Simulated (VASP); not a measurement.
A convergence study with VASP on TiS2 (1T layered): one setting is varied, all else stays as given below, so the limit is that of these other settings.

```
CELL_PARAMETERS angstrom
      1.70500    -2.95315     0.00000
      1.70500     2.95315     0.00000
      0.00000     0.00000     5.70000
ATOMIC_POSITIONS crystal
  Ti 0.00000 0.00000 0.00000
  S  0.33333 0.66667 0.25000
  S  0.66667 0.33333 0.75000
```

Computed with PBE GGA, VASP's PBE PAW potentials (set 64) (plane waves; VASP). The tightest run used: 550 eV cut-off, 19×19×10 Γ-centred mesh, tetrahedra with Blöchl corrections, potentials Ti_sv S.

```json
[
 {"setting": "3×3×2 mesh", "E (eV/atom)": "-6.5335", "pressure (GPa)": "2.21", "irreducible k-points": "6"},
 {"setting": "4×4×2 mesh", "E (eV/atom)": "-6.5971", "pressure (GPa)": "1.32", "irreducible k-points": "8"},
 {"setting": "5×5×2 mesh", "E (eV/atom)": "-6.6191", "pressure (GPa)": "0.99", "irreducible k-points": "10"},
 {"setting": "6×6×3 mesh", "E (eV/atom)": "-6.6330", "pressure (GPa)": "0.72", "irreducible k-points": "17"}
]
```

Problem. These are the cheaper rows. Estimate the results at 19×19×10 mesh, and how far the last row shown lies from them.

Solution. 
| quantity | tightest run | last row shown is off by |
|---|---|---|
| E (eV/atom) | -6.6431 | 0.0100 |
| pressure (GPa) | 0.45 | 0.26 |

The compound is TiS2 in the 1T layered structure. The cell was not relaxed at this level.
